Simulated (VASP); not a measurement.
Level of theory: modified Becke-Johnson potential (mBJ), VASP's LDA PAW potentials (set 64) (plane waves; VASP 6.6.1).

A VASP calculation is set up with these files.

**KPOINTS_OPT**
```
k-points along high-symmetry lines
16
Line-mode
Reciprocal
  0.000000   0.000000   0.000000 ! GAMMA
  0.500000   0.000000   0.500000 ! X

  0.500000   0.000000   0.500000 ! X
  0.625000   0.250000   0.625000 ! U

  0.375000   0.375000   0.750000 ! K
  0.000000   0.000000   0.000000 ! GAMMA

  0.000000   0.000000   0.000000 ! GAMMA
  0.500000   0.500000   0.500000 ! L

  0.500000   0.500000   0.500000 ! L
  0.500000   0.250000   0.750000 ! W

  0.500000   0.250000   0.750000 ! W
  0.500000   0.000000   0.500000 ! X
```

**KPOINTS**
```
Automatic
0
gamma
 8 8 8
```

### INCAR
```
SYSTEM = SnTe
PREC = Accurate; ENCUT = 400; LREAL = F
LASPH = T
EDIFF = 1E-6; NELM = 200; ALGO = Normal
LMAXMIX = 4; LMIXTAU = T
ISMEAR = 0; SIGMA = 0.05
METAGGA = MBJ
ISIF = 0
LWAVE = F; LCHARG = F
```

File POSCAR:
```
SnTe
4.2246430
  0.0000000000   0.7071067770   0.7071067770
  0.7071067770   0.0000000000   0.7071067770
  0.7071067770   0.7071067770   0.0000000000
Sn Te
1 1
Cartesian
  0.0000000000   0.0000000000   0.0000000000
  0.7071067770   0.7071067770   0.7071067770
```

POTCAR, in this order: Sn_d Te (LDA.64 set). Program: vasp_std. Read from the step before: WAVECAR.

The run wrote:

File OSZICAR:
```
       N       E                     dE             d eps       ncg     rms          rms(c)
DAV:   1    -0.167582346246E+03   -0.16758E+03   -0.12304E+00  1218   0.158E+01    0.112E+00
DAV:   2    -0.167543803688E+03    0.38543E-01   -0.57437E-01   854   0.616E+00    0.220E+00
DAV:   3    -0.167489637612E+03    0.54166E-01   -0.24711E-02   976   0.146E+00    0.176E+00
DAV:   4    -0.167312385011E+03    0.17725E+00   -0.21917E-02   988   0.213E+00    0.828E-01
DAV:   5    -0.167184498548E+03    0.12789E+00   -0.44734E-03  1094   0.718E-01    0.264E-01
DAV:   6    -0.167142676797E+03    0.41822E-01   -0.61557E-03   824   0.522E-01    0.161E-01
DAV:   7    -0.167149118993E+03   -0.64422E-02   -0.23625E-03   818   0.607E-01    0.647E-02
DAV:   8    -0.167149501791E+03   -0.38280E-03   -0.55696E-04   812   0.236E-01    0.447E-02
DAV:   9    -0.167144645675E+03    0.48561E-02   -0.33342E-04   812   0.161E-01    0.456E-02
DAV:  10    -0.167144697193E+03   -0.51519E-04   -0.10340E-05  1262   0.237E-02    0.324E-02
DAV:  11    -0.167145009678E+03   -0.31248E-03   -0.55055E-06   836   0.143E-02    0.262E-02
DAV:  12    -0.167146513581E+03   -0.15039E-02   -0.30695E-05   824   0.424E-02    0.662E-03
DAV:  13    -0.167146358029E+03    0.15555E-03   -0.19488E-06   690   0.195E-02    0.868E-03
DAV:  14    -0.167146234040E+03    0.12399E-03   -0.74374E-07   574   0.801E-03    0.966E-03
DAV:  15    -0.167146598890E+03   -0.36485E-03   -0.15251E-07   424   0.554E-03    0.339E-03
DAV:  16    -0.167146705201E+03   -0.10631E-03   -0.14338E-07   412   0.270E-03    0.307E-03
DAV:  17    -0.167146758341E+03   -0.53140E-04   -0.13672E-08   424   0.979E-04    0.289E-03
DAV:  18    -0.167146788860E+03   -0.30519E-04   -0.71871E-09   424   0.924E-04    0.254E-03
DAV:  19    -0.167146955338E+03   -0.16648E-03   -0.28945E-08   412   0.267E-03    0.318E-04
DAV:  20    -0.167146973429E+03   -0.18091E-04   -0.65538E-09   424   0.731E-04    0.232E-04
DAV:  21    -0.167146984513E+03   -0.11085E-04   -0.15875E-09   424   0.351E-04    0.103E-04
DAV:  22    -0.167146982250E+03    0.22629E-05   -0.68534E-10   424   0.236E-04    0.160E-04
DAV:  23    -0.167146993803E+03   -0.11553E-04   -0.49957E-10   418   0.174E-04    0.133E-04
DAV:  24    -0.167146996609E+03   -0.28061E-05   -0.31485E-10   424   0.137E-04    0.399E-05
DAV:  25    -0.167146997946E+03   -0.13370E-05   -0.10557E-10   424   0.865E-05    0.301E-05
DAV:  26    -0.167146997963E+03   -0.17093E-07   -0.52082E-11   412   0.557E-05
   1 F= -.16714700E+03 E0= -.16714672E+03  d E =-.558358E-03
       N       E                     dE             ncg
       N       E                     dE             ncg
       N       E                     dE             ncg
       N       E                     dE             ncg
```

File OUTCAR:
```
------------------------ aborting loop because EDIFF is reached ----------------------------------------
  volume of cell :       53.32
      direct lattice vectors                 reciprocal lattice vectors
     0.000000000  2.987273695  2.987273695    -0.167376696  0.167376696  0.167376696
     2.987273695  0.000000000  2.987273695     0.167376696 -0.167376696  0.167376696
     2.987273695  2.987273695  0.000000000     0.167376696  0.167376696 -0.167376696
 POSITION                                       TOTAL-FORCE (eV/Angst)
 -----------------------------------------------------------------------------------
      0.00000      0.00000      0.00000         0.000000      0.000000     -0.000000
      2.98727      2.98727      2.98727         0.000000      0.000000      0.000000
 -----------------------------------------------------------------------------------
    total drift:                               -0.000000      0.000000      0.000000
  FREE ENERGIE OF THE ION-ELECTRON SYSTEM (eV)
  ---------------------------------------------------
  free  energy   TOTEN  =      -167.1469979631 eV

  energy  without entropy=     -167.1464396049  energy(sigma->0) =     -167.14671878

     CMBJ =    1.0000

     CMBJA=   -0.0120

     CMBJB=    1.0230

     CMBJE=    0.5000

    CMBJ =    1.1951
```
(Selected blocks of OUTCAR.)

File OUTCAR:
```
 val. band max:        9.2856700853   @ k =  -0.2500   0.1250   0.0000

 cond. band min:       9.4281457451   @ k =   0.5000   0.0000   0.0000


 Fermi energy:         9.4231942930

 k-point     1 :       0.0000    0.0000    0.0000
  band No.  band energies     occupation
      1     -13.5969      2.00000
      2     -13.5969      2.00000
      3     -13.5366      2.00000
      4     -13.5366      2.00000
      5     -13.5364      2.00000
      6      -4.8485      2.00000
      7       5.5735      2.00000
      8       6.4881      2.00000
      9       6.4881      2.00000
     10       6.4882      2.00000
     11      13.1601      0.00000
     12      13.1601      0.00000
     13      13.1627      0.00000
     14      13.7122      0.00000

 k-point     2 :       0.1250    0.0000    0.0000
  band No.  band energies     occupation
      1     -13.5981      2.00000
      2     -13.5981      2.00000
      3     -13.5363      2.00000
      4     -13.5352      2.00000
      5     -13.5351      2.00000
      6      -4.6863      2.00000
      7       4.0981      2.00000
      8       6.5144      2.00000
      9       6.5144      2.00000
     10       7.6890      2.00000
     11      12.1890      0.00000
     12      12.1913      0.00000
     13      12.3610      0.00000
     14      13.8648      0.00000

 k-point     3 :       0.2500    0.0000    0.0000
  band No.  band energies     occupation
      1     -13.6013      2.00000
      2     -13.6013      2.00000
      3     -13.5355      2.00000
      4     -13.5317      2.00000
      5     -13.5315      2.00000
      6      -4.2225      2.00000
      7       2.2741      2.00000
      8       6.6095      2.00000
      9       6.6097      2.00000
     10       8.6844      2.00000
     11      10.8377      0.00000
     12      10.8400      0.00000
     13      11.2709      0.00000
     14      14.5018      0.00000

 k-point     4 :       0.3750    0.0000    0.0000
  band No.  band energies     occupation
...
```

mBJ is a potential without an energy functional, so only the levels count. The band edges printed in OUTCAR don't give a true gap here: levels next to the Fermi energy are partly filled by the smearing, and over the mesh and the path the run counts as gapless. Unless said otherwise, spin-orbit coupling is left out, though it shifts the bands of the heavy elements here.

The compound is SnTe in the rock salt structure, which distorts at low temperature. This cell is one point of a volume scan, at 0.88 of the reference volume.
